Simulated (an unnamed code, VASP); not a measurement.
## SiSnCl2: VASP beside the unnamed code

```
Si Sn Cl
1.0
     4.43600    0.00000    0.00000
    -2.21800    3.84169    0.00000
     0.00000    0.00000   34.54667
Si Sn Cl
1 1 2
Direct
  0.33333 0.66667 0.47307
  0.66667 0.33333 0.45251
  0.33333 0.66667 0.53045
  0.66667 0.33333 0.38804
```

Alike in both runs: task single point; functional PBE; dispersion D3(BJ); k mesh 9 × 9 × 1; occupations gaussian, width 0.02 eV; no spin polarisation.

|  | VASP | unnamed code |
| --- | --- | --- |
| version | VASP 6.6.1 | unnamed code |
| potentials or method | VASP PAW PBE potentials, release 64 (Si, Sn_d, Cl) | scalar-relativistic, plane waves, PAW |
| plane-wave cutoff (eV) | 520 | 420 |
| valence electrons in the cell | 32 | 32 |

VASP gave:

| Quantity | Value |
| --- | --- |
| gap on the k mesh at the Fermi level (eV) | 0.36 |
| least direct gap on the mesh (eV) | 0.36 |
| rms of the force components (eV/Å) | 1.175 |

Task: What did the unnamed code give for the same quantities?

Result: gap on the k mesh at the Fermi level (eV): 0.36; least direct gap on the mesh (eV): 0.36; rms of the force components (eV/Å): 1.213.

Atom by atom the forces differ by 0.038 eV/Å (rms over components). With one functional, cell and mesh, what is left measures potentials, basis and numerics.

Caveats: spin-orbit coupling is left out, which moves the levels of the heavy elements.

Time and hardware:

|  | VASP | unnamed code |
| --- | --- | --- |
| wall time | not given | 16 s |
| run on | 1 core | 1 thread |
| processor | Intel Xeon Platinum 8259CL (Skylake/Cascade Lake) | Arm Neoverse V1 |
| launch command | `mpirun -np 1 vasp_std > vasp.out` | `dft run input.yaml --threads 1 --pin off --max-ram 3072MiB --backend cpu --events-out ev --progress --plain --runs-dir out` |

Each run was timed once on a shared host, so it is rough. A time includes anything else that the run computed. The unnamed code was a development build.
